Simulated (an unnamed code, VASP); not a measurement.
## One calculation of Si4Sb, two programs

Contents of INCAR:

```
  ALGO = Normal
  EDIFF = 1E-7
  EDIFFG = -0.04
  ENCUT = 600
  GGA = PE
  IBRION = 2
  ISIF = 3
  ISMEAR = 0
  LASPH = T
  LCHARG = F
  LREAL = F
  LWAVE = F
  NELM = 100
  NSW = 90
  PREC = Accurate
  SIGMA = 0.1
```

The input KPOINTS:

```
k-points
0
Gamma
  4 4 4
```

File POSCAR:

```
Si4Sb
1.0
   -2.8524237200      2.8524237200      2.8524237200
    2.8524237200     -2.8524237200      2.8524237200
    2.8524237200      2.8524237200     -2.8524237200
Si Sb
4 1
Direct
    0.0000000000      0.0000000000      0.5000000000
    0.0000000000      0.5000000000      0.0000000000
    0.5000000000      0.0000000000      0.0000000000
    0.5000000000      0.5000000000      0.5000000000
    0.0000000000      0.0000000000      0.0000000000
```

Input for the unnamed code:

```yaml
crystal:
  lattice:
    - [-2.85242372, 2.85242372, 2.85242372]
    - [2.85242372, -2.85242372, 2.85242372]
    - [2.85242372, 2.85242372, -2.85242372]
  atoms:
    - { symbol: Si, position: [0.0, 0.0, 0.5] }
    - { symbol: Si, position: [0.0, 0.5, 0.0] }
    - { symbol: Si, position: [0.5, 0.0, 0.0] }
    - { symbol: Si, position: [0.5, 0.5, 0.5] }
    - { symbol: Sb, position: [0.0, 0.0, 0.0] }
basis:
  ecutwfc: 420
kpoints:
  mp_grid: { grid: [4, 4, 4] }
hamiltonian:
  xc: pbe
scf:
  occupations: { method: gaussian, width: 0.1 }
  lower_state_search: "off"
output:
  forces: true
  stress: true
  eigenvalues: true
relax:
  adjacent_minimum: "off"
  f_tol: 0.04
  max_steps: 70
  cell: { stress_tol: 0.4 }
```

Change from the starting cell: species swapped into the CrGa4 type (Im-3m, No. 229).

Alike in both runs: task relaxation of cell and atoms; functional PBE; k mesh 4 × 4 × 4; occupations gaussian, width 0.1 eV; no spin polarisation.

|  | VASP | unnamed code |
| --- | --- | --- |
| version | VASP 6.6.1 | unnamed code |
| potentials or method | VASP PAW PBE potentials, release 64 (Si, Sb) | scalar-relativistic, plane waves, PAW |
| plane-wave cutoff (eV) | 600 | 420 |
| valence electrons in the cell | 21 | 31 |

VASP gave:

| Item | Value |
| --- | --- |
| gap on the k mesh at the Fermi level, each at its own relaxed structure (eV) | none |
| relaxed volume (Å³/atom) | 23.55 |
| relaxed cell length with the largest relative difference (Å) | 5.348 |
| energy change over the relaxation (meV/atom) | -272 |

Q: Estimate the unnamed code's values.

A: gap on the k mesh at the Fermi level, each at its own relaxed structure (eV): none; relaxed volume (Å³/atom): 23.29; relaxed cell length with the largest relative difference (Å): 5.328; energy change over the relaxation (meV/atom): -260.

A gap of «none» marks a metal or a gap that the smearing closes. The two sets of potentials don't hold the same shells in valence.

Caveats: the k mesh is coarse (spacing up to 0.39 Å⁻¹), so the values aren't converged; the volume moved by over 15 % (VASP). Spin-orbit coupling is left out, which matters for the levels of Sb.

Cost of the runs:

|  | unnamed code | VASP |
| --- | --- | --- |
| wall time | 7.8 s | not given |
| run on | 1 thread | 1 core |
| processor | Intel Xeon Platinum 8488C (Sapphire Rapids) | Intel Xeon Platinum 8488C (Sapphire Rapids) |
| launch command | `dft run input.yaml --threads 1 --pin off --max-ram 2048MiB --backend cpu --events-out ev --progress --plain --runs-dir out` | `mpirun -np 1 vasp_std > vasp.out` |

Each time is that of a single run on a host shared with other jobs, which can slow it. The unnamed code's time covers its whole relaxation, of 5 steps. The unnamed code was a development build. These times show the scale of the cost.
